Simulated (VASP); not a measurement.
Write the native input for VASP 6.6.1 that does the following.

* Task: single point
* Functional: PBE
* Dispersion: D3(BJ)
* Potentials or basis: VASP PAW PBE potentials, release 64 (Lu, N)
* Cutoff: 520 eV
* k mesh: 14 × 14 × 1
* Occupations: gaussian, width 0.1 eV
* Spin: no spin polarisation
* Dipole correction: yes
* Further INCAR settings: ALGO = Fast; EDIFF = 1e-06; NBANDS = 22

The structure of LuN lies in POSCAR:

```
LuN
1.0
    3.3609698280      0.0000000000      0.0000000000
    0.0000000000      3.2009236457      0.0000000000
    0.0000000000      0.0000000000     28.0000000000
Lu N
1 1
Direct
    0.0000000000      0.0000000000      0.5000000000
    0.5000000000      0.5000000000      0.5000000000
```

The cell was built by a generator and needn't be a form met in nature.

The cell isn't the ideal one: strain along x +0.050, atoms relaxed.

These files were run (other wordings do the same):

INCAR

```
SYSTEM = LuN
PREC = Accurate
ENCUT = 520
EDIFF = 1E-6
ISMEAR = 0
SIGMA = 0.1
LREAL = .False.
LASPH = .True.
NELM = 100
ALGO = Fast
ISIF = 2
LWAVE = .False.
LCHARG = .True.
LDIPOL = .True.
IDIPOL = 3
DIPOL = 0.5 0.5 0.500
GGA = PE
IVDW = 12
LELF = .True.
LVHAR = .True.
LVACPOTAV = .True.
NBANDS = 22
```

KPOINTS

```
Automatic mesh
0
Gamma
  14 14 1
  0 0 0
```

Potentials or basis: VASP PAW PBE potentials, release 64 (Lu, N).

Launch:

```bash
$ cat potpaw_PBE.64/Lu/POTCAR potpaw_PBE.64/N/POTCAR > POTCAR
$ mpirun -np 1 vasp_std > vasp.out
```

Results of the run:

```json
{
 "Band gap on the k mesh": "none (metal or under the smearing width)",
 "Dispersion energy per atom": "-0.102 eV",
 "Work function of the upper face": "2.88 eV",
 "Work function of the lower face": "2.88 eV"
}
```

Run time: 22 min on 1 thread of Intel(R) Xeon(R) Platinum 8375C CPU @ 2.90GHz (Ice Lake) (shared host), peak memory 0.69 GiB.
